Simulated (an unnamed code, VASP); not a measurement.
# TePtSe (1T PtSeTe monolayer) in two plane-wave programs, part 2 of 2

One calculation is typed for both programs; each brings its own data sets. How far apart do they land? Of the first pair: The structure shown is the start of the unnamed-code relaxation below; VASP solves that cell, so the two are compared at the walk's first step.

VASP 6.6.1 and the unnamed code.

So far. Step 4 (Side by side): The forces differ by 11 meV/Å r.m.s., which is 2.9 % of the r.m.s. force of 0.380 eV/Å (both taken over all components). Where the cell holds vacuum, a pressure given here is an average over it and none of the material. Step 5 (unnamed code: relaxation, PBE): This is the run of step 2 again, met here at its other cell.

### 7. Differences

What differs besides the data sets and the points named for the pairs above, as far as they apply: the data sets hold 50 valence electrons in the unnamed code (on its default PAW (the set named soft_2) files) and 22 in VASP; the cutoff is 420 eV in the unnamed code and 500 eV in VASP; the unnamed code's pressure holds a Pulay correction, VASP's none. Total energies have different zeros and are not compared.

The two programs side by side:

```
              quantity  unnamed  VASP  difference
        pressure (GPa)    0.01  -0.04       +0.05
gap on the k mesh (eV)   1.100  1.091      +0.009
```

The largest component of a force difference here is 25 meV/Å. A gap on the mesh is an upper bound, since the band edges may lie between its points; neither run holds spin-orbit coupling, which can move the band edges of a compound of Pt. Where the cell holds vacuum, a pressure given here is an average over it and none of the material.

### 8. The unnamed code: relaxation, PBE

This run makes the geometry at which the two programs are then compared.

The structure compared here is the end of the unnamed-code relaxation.

input.yaml reads:

```yaml
crystal:
  lattice:
    - [3.8997160777, 0.0, 0.0]
    - [-1.9498580388, 3.3772531908, 0.0]
    - [0.0, 0.0, 16.05]
  atoms:
    - { symbol: Pt, position: [0.0, 0.0, 0.5024145155] }
    - { symbol: Se, position: [0.3333333333, 0.6666666667, 0.5825214155] }
    - { symbol: Te, position: [0.6666666667, 0.3333333333, 0.415064079] }
kpoints:
  mp_grid: { grid: [7, 7, 1] }
scf:
  occupations: { method: fermi_dirac, width: 0.05 }
  max_iter: 100
hamiltonian:
  xc: pbe
relax:
  adjacent_minimum: "off"
  f_tol: 0.01
  max_steps: 60
  cell: { fix: [c, alpha, beta] }
```

Started as:

```
$ dft run input.yaml --threads 4 --pin off --max-ram 10240MiB --backend cpu --events-out ev --progress --plain --runs-dir out
```

Numbers of over 12 decimals in the logs are rounded to 6 here.

The program printed:

```text
[...]
Crystal: 3 atoms, lattice volume = 211.384 Å³
Basis set: ecut = 420 eV, 4193 PW (Γ), exchange–correlation on 54×54×216 points (8 copies of the dense FFT grid, shifted against one another)
Bands: 30, of which v1, the nominal top of the filled ones, is band 25 counted from 1 (24 counted from 0)
Symmetry: 6 space group operations
[...]
k-points: 8 of 49 (time reversal used)
[...]
0.000000      -0.000000      -0.004851
  P = ⅓ Tr σ = 0.0022 GPa (0.022 kbar)
--- Relaxed structure (4 steps of the walk, 3 accepted, 1 SCFs on fresh bases) ---
[...]
cell:  # Å, volume = 210.6346 Å³
    - [3.892799, -2.8816375971722012e-11, 0]
    - [-1.946400, 3.371263, 0]
    - [0, 0, 16.05]
  atoms:
    - { symbol: Pt, position: [0, 0, 0.502459] }
    - { symbol: Se, position: [0.333333, 0.666667, 0.582745] }
    - { symbol: Te, position: [0.666667, 0.333333, 0.414796] }
[key lines of the parts left out:]
SCF converged after 6 iterations
Free energy (F): -24973.114084 eV
Fermi energy:    1.002831 eV
```

Elapsed: 7.1 s, on 4 threads of Arm Neoverse V1, shared host; peak memory 0.51 GiB.

### 9. VASP: single point, PBE, cell relaxed in part, pair 3

The same cell, functional, mesh and smearing now go to VASP, with its own data sets.

INCAR reads:

```
SYSTEM = TePtSe
PREC = Accurate
ENCUT = 500
EDIFF = 1E-06
NELM = 120
ISMEAR = -1
SIGMA = 0.05
LREAL = .FALSE.
ALGO = Normal
GGA = PE
NBANDS = 17
LASPH = .TRUE.
LORBIT = 11
LWAVE = .FALSE.
LCHARG = .FALSE.
ISIF = 2
GGA_COMPAT = .FALSE.
EFERMI = MIDGAP
```

POSCAR reads:

```
TePtSe
1.0
    3.8927991059      0.0000000000      0.0000000000
   -1.9463995529      3.3712629176      0.0000000000
    0.0000000000      0.0000000000     16.0500000000
Pt Se Te
1 1 1
Direct
    0.0000000000      0.0000000000      0.5024591131
    0.3333333333      0.6666666667      0.5827445121
    0.6666666667      0.3333333333      0.4147963848
```

KPOINTS reads:

```
Automatic mesh
0
Gamma
7 7 1
0 0 0
```

PAW data sets: Pt, Se and Te (PBE family, release 64).

Started as:

```
$ mpirun -np 1 vasp_std
```

The program printed:

```text
[... set-up lines as in an earlier step ...]
 entering main loop
       N       E                     dE             d eps       ncg     rms          rms(c)
DAV:   1     0.152955134736E+03    0.15296E+03   -0.77154E+03   272   0.954E+02
DAV:   2    -0.154079408300E+01   -0.15450E+03   -0.14661E+03   394   0.171E+02
DAV:   3    -0.143329727304E+02   -0.12792E+02   -0.12719E+02   356   0.578E+01
DAV:   4    -0.145313208399E+02   -0.19835E+00   -0.19820E+00   376   0.816E+00
[...]
DAV:  19    -0.138200978640E+02   -0.72612E-05   -0.29386E-07   260   0.215E-03    0.936E-04
DAV:  20    -0.138200993257E+02   -0.14617E-05   -0.32094E-08   304   0.840E-04    0.589E-04
DAV:  21    -0.138201001592E+02   -0.83347E-06   -0.28728E-08   270   0.539E-04
   1 F= -.13820100E+02 E0= -.13820097E+02  d E =-.649724E-05
```

From OUTCAR (step 9):

```text
  Total       -0.0665851     -0.0665851     -0.0625447     -0.0000000      0.0000000      0.0000000
  in kB       -0.5064748     -0.5064748     -0.4757417     -0.0000000      0.0000000      0.0000000
  external PRESSURE =      -0.4962304 kB  Pullay stress =       0.0000000 kB

 POSITION                                       TOTAL-FORCE (eV/Angst)
 -----------------------------------------------------------------------------------
      0.00000      0.00000      8.06447        -0.000000     -0.000000     -0.017113
     -0.00000      2.24751      9.35305        -0.000000      0.000000     -0.008043
      1.94640      1.12375      6.65748         0.000000     -0.000000      0.025156
 -----------------------------------------------------------------------------------
    total drift:                               -0.000000     -0.000000     -0.000307

  FREE ENERGIE OF THE ION-ELECTRON SYSTEM (eV)
  ---------------------------------------------------
  free  energy   TOTEN  =       -13.8201001592 eV

  energy  without entropy=      -13.8200936620  energy(sigma->0) =      -13.82009691

[... 3 further parts left out ...]
[key lines of the parts left out:]
E-fermi :  -0.8678
```

### 10. Side by side

What differs besides the data sets and the points named for the pairs above, as far as they apply: the data sets hold 50 valence electrons in the unnamed code (on its default PAW (the set named soft_2) files) and 22 in VASP. Total energies have different zeros and are not compared.

The two programs side by side:

```
              quantity  unnamed  VASP  difference
        pressure (GPa)    0.00  -0.05       +0.05
gap on the k mesh (eV)   1.065  1.059      +0.006
```

The largest component of a force difference here is 24 meV/Å. A gap on the mesh is an upper bound, since the band edges may lie between its points; neither run holds spin-orbit coupling, which can move the band edges of a compound of Pt. Where the cell holds vacuum, a pressure given here is an average over it and none of the material.

### 11. Summary of results

* r.m.s. force difference (single point, PBE, start cell, pair 1): 2.9 % of the r.m.s. force
* difference in gap on the k mesh (single point, PBE, cell relaxed in part, pair 2): 0.0091 eV
* r.m.s. force difference (single point, PBE, cell relaxed in part, pair 2): 10 meV/Å
* difference in gap on the k mesh (single point, PBE, cell relaxed in part, pair 3): 0.0056 eV
* r.m.s. force difference (single point, PBE, cell relaxed in part, pair 3): 10 meV/Å

What this shows: The r.m.s. force difference is 2.9 % of the r.m.s. force (single point, PBE, start cell, pair 1), at about the 3 % picked in this series as the mark of a large difference. The data sets hold unlike numbers of valence electrons (50 in the unnamed code and 22 in VASP), so part of the differences may come from the potentials. Such differences can come from data sets, numerical settings and the points named under the comparisons, not from the functional's error against experiment.

[Lines on the potential files, build, host, timing and source positions are cut from VASP's logs without a mark.]

[Logs are printed without paths, hosts, clocks, repeated set-up lines and the standing remarks that a program may print on its own settings, such as how far it seeks lower states.]

[Hosts, paths, dates, database ids (printed as entryN), source tags and the programs' standing remarks are cut or masked in the printed files.]

[VASP runs that did not converge can be left out without a line of their own.]
